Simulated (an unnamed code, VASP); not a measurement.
# AlBiH2 in VASP and in the unnamed code

```
CELL_PARAMETERS angstrom
4.57142 0.00000 0.00000
-2.28571 3.95896 0.00000
0.00000 0.00000 32.00000
ATOMIC_POSITIONS crystal
Al 0.33333 0.66667 0.51208
Bi 0.66667 0.33333 0.48671
H 0.33333 0.66667 0.56192
H 0.66667 0.33333 0.43085
```

The cell was built by a generator and needn't be a form met in nature.

Alike in both runs: functional PBE; dispersion D3(BJ); k mesh 6 × 6 × 1; occupations gaussian, width 0.1 eV; no spin polarisation.

The unnamed code relaxed the structure, and its values are those at the end. VASP's run is a single point on that final structure, the one shown.

```csv
,VASP,unnamed code
version,VASP 6.6.1,unnamed code
potentials or method,"VASP PAW PBE potentials, release 64 (Al, Bi_d, H)","scalar-relativistic, plane waves, PAW"
plane-wave cutoff (eV),520,420
valence electrons in the cell,20,20
```

```tsv
	VASP	unnamed code	unnamed code less VASP
gap on the k mesh at the Fermi level (eV)	1.11	1.12	+0.004
least direct gap on the mesh (eV)	1.11	1.12	+0.004
rms of the force components (eV/Å)	0.004	0.000	-0.0035
```

Caveats: spin-orbit coupling is left out, which as a rule narrows the gap of such compounds by several tenths of an eV. Expect the measured gap to be larger: semilocal functionals such as PBE lack the derivative discontinuity.

Cost of the runs:

- unnamed code: 25 s of wall time on 1 thread of an AMD EPYC 9R45 (Zen 5), started by `dft run input.yaml --threads 1 --pin off --max-ram 3072MiB --backend cpu --events-out ev --progress --plain --runs-dir out`.

Each run was timed once on a host shared with other jobs, which can slow it. The unnamed code's time covers its whole relaxation, of 9 steps. The unnamed code was a development build. These times show the scale of the cost.
